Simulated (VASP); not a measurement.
A 71-atom supercell of ZnO (wurtzite) holds Zn vacancy in charge state +0. It is relaxed twice at fixed cell: without spin polarisation (0 μB, so no open-shell singlet is tried), and spin-polarised with the total moment held at 2 μB. Calculation: PBE GGA, VASP's PBE PAW potentials (set 64) (plane waves; VASP). Numerical set-up: PREC = Normal, LREAL = Auto, ISYM = 0, EDIFF = 1E-5, 400 eV cut-off, 1×1×1 Γ-centred mesh, Gaussian smearing of 0.050 eV, potentials Zn O.

The supercell is sampled at Γ alone, which is coarse: total energies, pressure and levels can be off, energies of defects by several tenths of an eV.

Q: Which of these two states lies lower, and by how much, in energies extrapolated to zero smearing?

A: The state with 2 μB lies lower, by 0.07 eV.

The cell is a supercell with a defect, built from ZnO (wurtzite).
